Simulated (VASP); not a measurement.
## GdSBr: single point with PBE+D3(BJ)+U

The system is GdSBr, a slab with vacuum.

```
Gd S Br
1.0
     4.09890    0.00000    0.00000
    -2.04945    3.54975    0.00000
     0.00000    0.00000   32.00000
Gd S Br
1 1 1
Direct
  0.00000 0.00000 0.50680
  0.33333 0.66667 0.54451
  0.66667 0.33333 0.44869
```

The cell was built by a generator and needn't be a form met in nature.

```yaml
Program: VASP 6.6.1
Task: single point
Functional: PBE
Dispersion: D3(BJ)
Potentials_or_basis: VASP PAW PBE potentials, release 64 (Gd, S, Br)
Cutoff: 520 eV
k_mesh: 6 × 6 × 1
Occupations: gaussian, width 0.02 eV
Spin: collinear spin, typed start
Starting_moments: "[7.66, 0.0, 0.0] μB"
Hubbard_terms: Gd f U = 6.0 eV
Dipole_correction: yes
Further_INCAR_settings: ALGO = Normal; EDIFF = 1e-06; NBANDS = 26
```

The largest force is 0.014 eV/Å. The band gap on the k mesh is 3.52 eV, indirect (least direct gap 3.61 eV) and the net moment is 7.00 μB per cell. The site moments are Gd +6.86; S -0.05; Br -0.02 μB and the valence electrons inside the program's atomic spheres are Gd 15.13; S 3.79; Br 4.89. The dispersion energy per atom is -0.210 eV.

Forces in eV/Å, atoms in the order of the input:
```
Gd   0.000  0.000 -0.006
S    0.000  0.000  0.014
Br   0.000  0.000 -0.009
```

Levels at points of the mesh, in eV from the valence-band top:
Spin up:
| k point | band 17 | band 18 | band 19 | band 20 | band 21 | band 22 |
| --- | --- | --- | --- | --- | --- | --- |
| (0.00, 0.00, 0.00) | -0.27 | -0.09 | -0.09 | 3.92 | 3.92 | 4.27 |
| (0.50, 0.00, 0.00) | -0.90 | -0.27 | -0.15 | 3.54 | 5.17 | 5.44 |
Spin down:
```tsv
k point	band 10	band 11	band 12	band 13	band 14	band 15
(0.00, 0.00, 0.00)	-0.35	-0.16	-0.16	4.59	4.59	4.64
(0.50, 0.00, 0.00)	-0.87	-0.22	-0.10	3.93	4.89	4.95
```

Eigenvalues of the final occupation matrices:
| site | spin | trace | eigenvalues |
| --- | --- | --- | --- |
| site 1 f | 1 | 6.94 | 0.99 0.99 0.99 0.99 0.99 0.99 0.99 |
| site 1 f | 2 | 0.04 | 0.00 0.00 0.00 0.00 0.01 0.01 0.01 |

Run time: 10 min on 1 thread of Intel(R) Xeon(R) Platinum 8559C (Emerald Rapids) (shared host), peak memory 0.77 GiB.

Caveat: spin-orbit coupling is left out, which moves the levels of the heavy elements. The state reached can hang on the start; a lower one may exist.
